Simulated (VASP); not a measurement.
# Ga2PN (Cm) in VASP: settings compared, part 2 of 2

VASP 6.6.1.

## Step 4: Relaxation of cell and atoms, PBEsol

Contents of INCAR:

```
ALGO = Normal
EDIFF = 1E-6
EDIFFG = -0.01
ENCUT = 600
GGA = PS
IBRION = 2
ISIF = 3
ISMEAR = 0
KPAR = 8
LASPH = True
LCHARG = False
LREAL = False
LWAVE = False
NELM = 80
NSW = 40
PREC = Accurate
SIGMA = 0.02
```

Contents of KPOINTS:

```
k-points
0
Gamma
  5 4 4
```

Contents of POSCAR:

```
Ga2PN
1.0
   -2.4896565500     -4.9793131000     -2.4896565500
   -4.9793131000      2.4896565500      2.4896565500
    0.0000000000      4.9793131000     -4.9793131000
Ga N P
8 4 4
Direct
    0.5000000000      0.2500000000      0.8750000000
    0.5000000000      0.2500000000      0.3750000000
    0.0000000000      0.0000000000      0.5000000000
    0.0000000000      0.0000000000      0.0000000000
    0.5000000000      0.7500000000      0.6250000000
    0.0000000000      0.5000000000      0.7500000000
    0.5000000000      0.7500000000      0.1250000000
    0.0000000000      0.5000000000      0.2500000000
    0.8750000000      0.3125000000      0.9687500000
    0.8750000000      0.3125000000      0.4687500000
    0.3750000000      0.0625000000      0.5937500000
    0.3750000000      0.0625000000      0.0937500000
    0.8750000000      0.8125000000      0.7187500000
    0.3750000000      0.5625000000      0.8437500000
    0.8750000000      0.8125000000      0.2187500000
    0.3750000000      0.5625000000      0.3437500000
```

Potentials or basis: VASP PAW PBE potentials, release 64 (Ga_d, N, P).

Command:

```console
cat potpaw_PBE.64/Ga_d/POTCAR potpaw_PBE.64/N/POTCAR potpaw_PBE.64/P/POTCAR > POTCAR
mpirun -np 8 vasp_std > vasp.out
```

OUTCAR:

```text
EDIFF = 1E-6
   EDIFFG = -0.01
   ENCUT = 600
   GGA = PS
   IBRION = 2
   ISIF = 3
   ISMEAR = 0
   LASPH = True
   LREAL = False
   NELM = 80
   NSW = 40
   PREC = Accurate

 ion  position               nearest neighbor table
   1  0.500  0.250  0.875-  11 2.16  12 2.16  14 2.16   9 2.16
   2  0.500  0.250  0.375-  11 2.16  12 2.16  16 2.16  10 2.16
   3  0.000  0.000  0.500-  10 2.16  13 2.16  15 2.16  11 2.16
   4  0.000  0.000  0.000-   9 2.16  13 2.16  15 2.16  12 2.16
   5  0.500  0.750  0.625-  11 2.16  14 2.16  16 2.16  13 2.16
   6  0.000  0.500  0.750-   9 2.16  10 2.16  13 2.16  14 2.16
[... 8 lines left out ...]
  15  0.875  0.812  0.219-   3 2.16   4 2.16   8 2.16   7 2.16
  16  0.375  0.562  0.344-   2 2.16   5 2.16   7 2.16   8 2.16

  LATTYP: Found a triclinic cell.
 ALAT       =     7.0418121173
 B/A-ratio  =     2.1794494718
 C/A-ratio  =     2.5000000000
 COS(alpha) =     0.0229415734
 COS(beta)  =     0.6000000000
 COS(gamma) =     0.8029550685

  Lattice vectors:

 A1 = (   0.0000000000,  -4.9793131000,   4.9793131000)
 A2 = (  -2.4896565500,  -2.4896565500,  14.9379393000)
 A3 = (   0.0000000000, -17.4275958500,  -2.4896565500)

Analysis of symmetry for initial positions (statically):
=====================================================================
 Subroutine PRICEL returns following result:

  LATTYP: Found a base centered monoclinic cell.
 ALAT       =    11.6775243187
 B/A-ratio  =     0.3015113446
 C/A-ratio  =     0.5222329679
 COS(beta)  =    -0.1740776560

  Lattice vectors:

 A1 = (  -2.4896565500,  -2.4896565500,  -4.9793131000)
 A2 = (  -2.4896565500,  -4.9793131000,  -2.4896565500)
 A3 = (  -4.9793131000,   2.4896565500,   2.4896565500)

   2 primitive cells build up your supercell.

 Routine SETGRP: Setting up the symmetry group for a
 triclinic supercell.

 Subroutine GETGRP returns: Found  1 space group operations
 (whereof  1 operations were pure point group operations)
 out of a pool of  2 trial point group operations.

The static configuration has the point symmetry C_1 .

Analysis of symmetry for dynamics (positions and initial velocities):
=====================================================================
 Subroutine PRICEL returns following result:

  LATTYP: Found a base centered monoclinic cell.
 ALAT       =    11.6775243187
 B/A-ratio  =     0.3015113446
 C/A-ratio  =     0.5222329679
 COS(beta)  =    -0.1740776560

  Lattice vectors:

 A1 = (  -2.4896565500,  -2.4896565500,  -4.9793131000)
 A2 = (  -2.4896565500,  -4.9793131000,  -2.4896565500)
 A3 = (  -4.9793131000,   2.4896565500,   2.4896565500)

   2 primitive cells build up your supercell.

 Routine SETGRP: Setting up the symmetry group for a
 triclinic supercell.

 Subroutine GETGRP returns: Found  1 space group operations
 (whereof  1 operations were pure point group operations)
 out of a pool of  2 trial point group operations.

The dynamic configuration has the point symmetry C_1 .

[... 100 lines left out ...]
 SYSTEM =  unknown system
   PREC   = accura    normal or accurate (medium, high low for compatibility)
   ISTART =      0    job   : 0-new  1-cont  2-samecut
   ICHARG =      2    charge: 1-file 2-atom 10-const
   ISPIN  =      1    spin polarized calculation?
   LNONCOLLINEAR =      F non collinear calculations
   LSORBIT =      F    spin-orbit coupling
   LASPH  =      T    aspherical Exc in radial PAW
   ENCUT  =  600.0 eV  44.10 Ry    6.64 a.u.  12.18 12.18 14.06*2*pi/ulx,y,z
   NELM   =     80;   NELMIN=  2; NELMDL= -5     # of ELM steps
   EDIFF  = 0.1E-05   stopping-criterion for ELM
   LREAL  =      F    real-space projection
   EDIFFG = -.1E-01   stopping-criterion for IOM
   NSW    =     40    number of steps for IOM
   IBRION =      2    ionic relax: 0-MD 1-quasi-New 2-CG
   NFREE  =      1    steps in history (QN), initial steepest desc. (CG)
   ISIF   =      3    stress and relaxation
   ISYM   =      2    0-nonsym 1-usesym 2-fastsym
   POTIM  = 0.5000    time-step for ionic-motion
   TEBEG  =    0.0;   TEEND  =   0.0 temperature during run
   PSTRESS=    0.0 pullay stress
   NELECT =     144.0000    total number of electrons
   NUPDOWN=      -1.0000    fix difference up-down
   EMIN   =  10.00;   EMAX   =-10.00  energy-range for DOS
   EFERMI =   0.00;   METHOD = LEGACY
   ISMEAR =     0;   SIGMA  =   0.02  broadening in eV -4-tet -1-fermi 0-gaus
   EFERMI_NEDOS =   21; number of points for ismear=-14 and -15
   IALGO  =     38    algorithm
   IMIX   =      4    mixing-type and parameters
     AMIX     =   0.40;   BMIX     =  1.00
     AMIX_MAG =   1.60;   BMIX_MAG =  1.00
  volume/ion in A,a.u.               =      15.43       104.14
  Fermi-wavevector in a.u.,A,eV,Ry     =   1.367780  2.584729 25.454078  1.870822
  Thomas-Fermi vector in A             =   2.493802
   LORBIT       =      0    0 simple, 1 ext, 2 COOP (PROOUT), +10 PAW based schemes
   GGA     = PS    functional components
   LHFCALC =     F    Hartree Fock is set to
   AEXX    =    0.0000 exact exchange contribution
   IVDW    =     0    specifies the selected vdW correction
   LEPSILON=     F    determine dielectric tensor
   LRPA    =     F    only Hartree local field effects (RPA)
 conjugate gradient relaxation of ions
 non-spin polarized calculation
 Gauss-broadening in eV      SIGMA  =   0.02
  energy-cutoff  :      600.00
  volume of cell :      246.91
 maximum number of plane-waves:      8265
 NGX is ok and might be reduce to    50
   NGX = 25   NGY = 25   NGZ = 29

--------------------------------------- Ionic step        1  -------------------------------------------

 number of electron     144.0000033 magnetization

 Free energy of the ion-electron system (eV)
  ---------------------------------------------------
  ext. energy  EPLUGINS =         0.00000000
  ---------------------------------------------------
  free energy    TOTEN  =       -84.82612805 eV

  energy without entropy =      -84.82612805  energy(sigma->0) =      -84.82612805

------------------------ aborting loop because EDIFF is reached ----------------------------------------

  FORCE on cell =-STRESS in cart. coord.  units (eV):
  Direction    XX          YY          ZZ          XY          YZ          ZX
  --------------------------------------------------------------------------------------
  -------------------------------------------------------------------------------------
  Total        6.3029463      8.3134528      8.3100432      0.2888887     -0.5623048      0.2858387
  in kB       40.8993012     53.9453125     53.9231881      1.8745752     -3.6487499      1.8547837
  external PRESSURE =      49.5892673 kB  Pullay stress =       0.0000000 kB
[... 131 lines left out ...]
  FREE ENERGIE OF THE ION-ELECTRON SYSTEM (eV)
  ---------------------------------------------------
  free  energy   TOTEN  =       -88.3923157107 eV

  energy  without entropy=      -88.3923157103  energy(sigma->0) =      -88.39231571

[... ionic steps 4 to 21 ...]

--------------------------------------- Ionic step       22  -------------------------------------------

 number of electron     144.0000000 magnetization

------------------------ aborting loop because EDIFF is reached ----------------------------------------
[... 95 lines left out ...]
--------------------------------------- Ionic step       24  -------------------------------------------

 number of electron     144.0000000 magnetization

 Free energy of the ion-electron system (eV)
  ---------------------------------------------------
  ext. energy  EPLUGINS =         0.00000000
  ---------------------------------------------------
  free energy    TOTEN  =       -89.44340671 eV

  energy without entropy =      -89.44340671  energy(sigma->0) =      -89.44340671

 E-fermi :   5.9870     XC(G=0): -10.9625

 val. band max:        5.8786894223   @ k =  -0.4000   0.2500   0.0000
 cond. band min:       6.1028858805   @ k =   0.0000   0.0000   0.0000
 fundamental gap:      0.2241964583
 Fermi energy:         5.9869821813

 k-point     1 :       0.0000    0.0000    0.0000
  band No.  band energies     occupation
      1     -10.5293      2.00000
      2     -10.2801      2.00000
      3     -10.2311      2.00000
      4     -10.1866      2.00000
      5      -9.1731      2.00000
      6      -9.1713      2.00000
[... 2077 lines left out ...]
     83      10.2724      0.00000
     84      10.4233      0.00000

 [... further k-points ...]

 [bands above 84 left out]

------------------------ aborting loop because EDIFF is reached ----------------------------------------

  FORCE on cell =-STRESS in cart. coord.  units (eV):
  Direction    XX          YY          ZZ          XY          YZ          ZX
  --------------------------------------------------------------------------------------
  -------------------------------------------------------------------------------------
  Total       -0.0019105     -0.0515042     -0.0521071     -0.0034876     -0.0020139     -0.0031646
  in kB       -0.0125486     -0.3382977     -0.3422582     -0.0229075     -0.0132283     -0.0207863
  external PRESSURE =      -0.2310349 kB  Pullay stress =       0.0000000 kB
[... 31 lines left out ...]
  FREE ENERGIE OF THE ION-ELECTRON SYSTEM (eV)
  ---------------------------------------------------
  free  energy   TOTEN  =       -89.4434067128 eV

  energy  without entropy=      -89.4434067128  energy(sigma->0) =      -89.44340671

 reached required accuracy - stopping structural energy minimisation
```

It took 31 min on 8 MPI ranks of Intel Xeon 6975P-C (Granite Rapids), shared host; peak memory 0.96 GiB.

Results:

```yaml
Free_energy: -89.4434 eV
Relaxed_volume: 15.25 Å³/atom
Relaxed_cell: a = 6.049 Å, b = 6.103 Å, c = 7.025 Å, α = 90.00°, β = 106.88°, γ = 100.19°
Space_group_after_relaxing_to_0.05_Å: Cm (No. 8)
Energy_gained_by_relaxing: 288.6 meV/atom
Ionic_steps: 24
Pressure_after_relaxing: 0.0 GPa
Largest_force_after_relaxing: 0.009 eV/Å
Band_gap_on_the_k_mesh: 0.22 eV
```

Forces in eV/Å, atoms in the order of the input:
```
Ga  -0.005 -0.005 -0.005
Ga  -0.005 -0.005 -0.005
Ga   0.006  0.003  0.003
Ga   0.006  0.003  0.003
Ga   0.006  0.003  0.003
Ga  -0.005  0.005  0.005
Ga   0.006  0.003  0.003
Ga  -0.005  0.005  0.005
N   -0.001 -0.002 -0.002
N   -0.001 -0.002 -0.002
N    0.004  0.000  0.000
N    0.004  0.000  0.000
P   -0.002 -0.003 -0.003
P   -0.003  0.000  0.000
P   -0.002 -0.003 -0.003
P   -0.003  0.000  0.000
```

The path:
| step | energy change (eV) | largest force (eV/Å) | pressure (GPa) | volume (Å³) |
| --- | --- | --- | --- | --- |
| 1 | 0.0000 | 4.4676 | 4.96 | 246.91 |
| 2 | -3.5602 | 1.1618 | -7.11 | 264.37 |
| 3 | -3.5662 | 1.0450 | -7.46 | 265.11 |
| 4 | -4.3351 | 1.3070 | 2.35 | 240.60 |
| 5 | -4.3669 | 1.1208 | 0.42 | 244.34 |
| 6 | -4.5537 | 0.4031 | 0.90 | 242.47 |
| 7 | -4.5562 | 0.4179 | 1.00 | 242.22 |
| 8 | -4.5919 | 0.2905 | -0.60 | 245.13 |
| 9 | -4.5924 | 0.2575 | -0.43 | 244.82 |
| 10 | -4.6060 | 0.1538 | -0.04 | 244.02 |
| 11 | -4.6093 | 0.1493 | 0.31 | 243.38 |
| 12 | -4.6147 | 0.0637 | -0.05 | 244.01 |
| 13 | -4.6148 | 0.0633 | -0.02 | 243.95 |
| 14 | -4.6162 | 0.0275 | -0.06 | 243.99 |
| 15 | -4.6162 | 0.0325 | -0.06 | 244.00 |
| 16 | -4.6165 | 0.0236 | 0.07 | 243.76 |
| 17 | -4.6165 | 0.0236 | 0.07 | 243.75 |
| 18 | -4.6168 | 0.0231 | 0.00 | 243.89 |
| 19 | -4.6168 | 0.0267 | -0.04 | 243.93 |
| 20 | -4.6169 | 0.0333 | -0.07 | 244.02 |
| 21 | -4.6171 | 0.0220 | -0.02 | 243.96 |
| 22 | -4.6171 | 0.0158 | 0.01 | 243.92 |
| 23 | -4.6172 | 0.0148 | 0.04 | 243.85 |
| 24 | -4.6173 | 0.0092 | -0.02 | 243.92 |

Final structure:
```cif
data_structure
_symmetry_space_group_name_H-M 'P 1'
_symmetry_Int_Tables_number 1
_cell_length_a 6.0494
_cell_length_b 6.1033
_cell_length_c 7.0250
_cell_angle_alpha 90.001
_cell_angle_beta 106.878
_cell_angle_gamma 100.185
_cell_volume 243.92
loop_
_atom_site_label
_atom_site_type_symbol
_atom_site_fract_x
_atom_site_fract_y
_atom_site_fract_z
_atom_site_occupancy
Ga1 Ga 0.52147 0.22444 0.88038 1
Ga2 Ga 0.52147 0.22444 0.38038 1
Ga3 Ga 0.03890 0.03810 0.50972 1
Ga4 Ga 0.03890 0.03810 0.00972 1
Ga5 Ga 0.47726 0.78718 0.61930 1
Ga6 Ga 0.96050 0.45610 0.74014 1
Ga7 Ga 0.47726 0.78718 0.11930 1
Ga8 Ga 0.96050 0.45610 0.24014 1
N1 N 0.86697 0.29370 0.96676 1
N2 N 0.86697 0.29370 0.46676 1
N3 N 0.38910 0.08094 0.59728 1
N4 N 0.38910 0.08094 0.09728 1
P1 P 0.88137 0.81864 0.72033 1
P2 P 0.36443 0.55089 0.84109 1
P3 P 0.88137 0.81864 0.22033 1
P4 P 0.36443 0.55089 0.34109 1
```

Caveat: the PAW data sets were made with another functional, which shifts forces and pressure a little; an odd mesh through Γ misses points on the zone boundary, where band edges often lie.

## Step 5: Relaxation of cell and atoms, PBEsol

Contents of INCAR:

```
  PREC = Accurate
  ENCUT = 600
  EDIFF = 1E-6
  ISMEAR = 0
  SIGMA = 0.02
  LREAL = F
  LASPH = T
  NELM = 100
  ALGO = Normal
  ISIF = 3
  LWAVE = F
  LCHARG = F
  GGA = PS
  IBRION = 2
  NSW = 40
  EDIFFG = -0.005
  KPAR = 2
```

Contents of KPOINTS:

```
Automatic mesh
0
Gamma
  2 2 2
```

POSCAR is that of step 4.

Command:

```console
cat potpaw_PBE.64/Ga_d/POTCAR potpaw_PBE.64/N/POTCAR potpaw_PBE.64/P/POTCAR > POTCAR
mpirun -np 8 vasp_std > vasp.out
```

Wall time 12 min (8 MPI ranks of Intel Xeon Platinum 8488C (Sapphire Rapids), shared host); peak memory 0.26 GiB.

The run converged. Its results:

| Item | Value |
| --- | --- |
| Free energy | -89.1064 eV |
| Relaxed volume | 15.24 Å³/atom |
| Relaxed cell | a = 6.051 Å, b = 6.083 Å, c = 7.053 Å, α = 89.96°, β = 107.04°, γ = 100.36° |
| Space group after relaxing (to 0.05 Å) | Cm (No. 8) |
| Energy gained by relaxing | 287.8 meV/atom |
| Ionic steps | 26 |
| Pressure after relaxing | 0.0 GPa |
| Band gap on the k mesh | 0.32 eV |

Forces on the atoms (eV/Å):
```
Ga   0.000 -0.002 -0.002
Ga   0.000 -0.002 -0.002
Ga   0.001  0.001  0.001
Ga   0.001  0.001  0.001
Ga   0.000  0.002  0.002
Ga  -0.001  0.000  0.000
Ga   0.000  0.002  0.002
Ga  -0.001  0.000  0.000
N    0.000 -0.001 -0.001
N    0.000 -0.001 -0.001
N    0.000  0.000  0.001
N    0.000  0.000  0.001
P    0.002 -0.001 -0.001
P   -0.002  0.000  0.000
P    0.002 -0.001 -0.001
P   -0.002  0.000  0.000
```

The path:
| step | energy change (eV) | largest force (eV/Å) | pressure (GPa) | volume (Å³) |
| --- | --- | --- | --- | --- |
| 1 | 0.0000 | 4.4418 | 4.91 | 246.91 |
| 2 | -3.5467 | 1.1546 | -7.18 | 264.19 |
| 3 | -3.5520 | 1.0478 | -7.49 | 264.87 |
| 4 | -4.3215 | 1.3126 | 2.48 | 240.29 |
| 5 | -4.3553 | 1.1248 | 0.48 | 244.14 |
| 6 | -4.5417 | 0.4201 | 0.91 | 242.39 |
| 7 | -4.5436 | 0.4310 | 0.98 | 242.19 |
| 8 | -4.5803 | 0.2977 | -0.62 | 245.07 |
| 9 | -4.5807 | 0.2673 | -0.45 | 244.79 |
| 10 | -4.5946 | 0.1522 | -0.04 | 243.93 |
| 11 | -4.5976 | 0.1311 | 0.32 | 243.28 |
| 12 | -4.6033 | 0.0713 | -0.04 | 243.88 |
| 13 | -4.6033 | 0.0704 | -0.01 | 243.84 |
| 14 | -4.6047 | 0.0250 | -0.06 | 243.89 |
| 15 | -4.6047 | 0.0272 | -0.06 | 243.90 |
| 16 | -4.6049 | 0.0181 | 0.06 | 243.69 |
| 17 | -4.6049 | 0.0184 | 0.07 | 243.69 |
| 18 | -4.6051 | 0.0231 | -0.01 | 243.80 |
| 19 | -4.6052 | 0.0340 | -0.06 | 243.91 |
| 20 | -4.6053 | 0.0236 | -0.03 | 243.88 |
| 21 | -4.6054 | 0.0163 | -0.02 | 243.85 |
| 22 | -4.6055 | 0.0086 | 0.00 | 243.81 |
| 23 | -4.6056 | 0.0070 | 0.00 | 243.79 |
| 24 | -4.6056 | 0.0070 | -0.01 | 243.79 |
| 25 | -4.6056 | 0.0094 | 0.00 | 243.78 |
| 26 | -4.6056 | 0.0027 | 0.00 | 243.78 |

Final structure:
```cif
data_structure
_symmetry_space_group_name_H-M 'P 1'
_symmetry_Int_Tables_number 1
_cell_length_a 6.0508
_cell_length_b 6.0827
_cell_length_c 7.0533
_cell_angle_alpha 89.963
_cell_angle_beta 107.038
_cell_angle_gamma 100.364
_cell_volume 243.78
loop_
_atom_site_label
_atom_site_type_symbol
_atom_site_fract_x
_atom_site_fract_y
_atom_site_fract_z
_atom_site_occupancy
Ga1 Ga 0.52172 0.22425 0.88046 1
Ga2 Ga 0.52172 0.22425 0.38046 1
Ga3 Ga 0.03900 0.03841 0.50948 1
Ga4 Ga 0.03900 0.03841 0.00948 1
Ga5 Ga 0.47716 0.78640 0.61942 1
Ga6 Ga 0.96047 0.45654 0.74022 1
Ga7 Ga 0.47716 0.78640 0.11942 1
Ga8 Ga 0.96047 0.45654 0.24022 1
N1 N 0.86679 0.29391 0.96687 1
N2 N 0.86679 0.29391 0.46687 1
N3 N 0.38904 0.08098 0.59734 1
N4 N 0.38904 0.08098 0.09734 1
P1 P 0.88154 0.81963 0.71997 1
P2 P 0.36428 0.54988 0.84124 1
P3 P 0.88154 0.81963 0.21997 1
P4 P 0.36428 0.54988 0.34124 1
```

Levels at points of the mesh, in eV from the valence-band top:
```
           k point  band 70  band 71  band 72  band 73  band 74  band 75
(0.00, 0.00, 0.00)    -0.84    -0.77    -0.01     0.32     1.19     2.94
(0.50, 0.00, 0.00)    -1.17    -0.72     0.00     0.52     0.83     2.53
(0.00, 0.50, 0.00)    -1.16    -0.94    -0.45     1.26     1.59     2.21
(0.50, 0.50, 0.00)    -1.45    -1.11    -0.01     1.26     1.59     1.87
(0.00, 0.00, 0.50)    -1.78    -1.06    -1.06     2.16     2.16     2.69
(0.50, 0.00, 0.50)    -1.85    -1.62    -1.62     2.05     2.05     2.38
(0.00, 0.50, 0.50)    -1.68    -1.15    -1.15     2.56     2.56     2.79
(0.50, 0.50, 0.50)    -1.99    -1.63    -1.63     2.54     2.54     2.79
```

Caveat: the k mesh is coarse (spacing up to 0.55 Å⁻¹), so the values aren't converged; the PAW data sets were made with another functional, which shifts forces and pressure a little.

## Step 6: Summary

```tsv
level	k mesh	mesh quality	gap on the mesh (eV)	pressure (GPa)	relaxed volume (Å³/atom)
PBE	5 × 4 × 4	not flagged	0.18	0.0	15.84
PBEsol	5 × 4 × 4	not flagged	0.22	0.0	15.25
PBEsol	2 × 2 × 2	coarse	0.32	0.0	15.24
```

Alike in all rows: task relaxation of cell and atoms; potentials or basis VASP PAW PBE potentials, release 64 (Ga_d, N, P); no spin polarisation; cell relaxed; cutoff (eV) 600; smearing gaussian 0.02 eV.

Caveats: some runs use coarse meshes; an odd mesh through Γ misses points on the zone boundary, where band edges often lie (some runs); the PAW data sets were made with another functional, which shifts forces and pressure a little (some runs).

Total energies depend on the potentials used, so only differences within one code and one set of settings carry meaning.
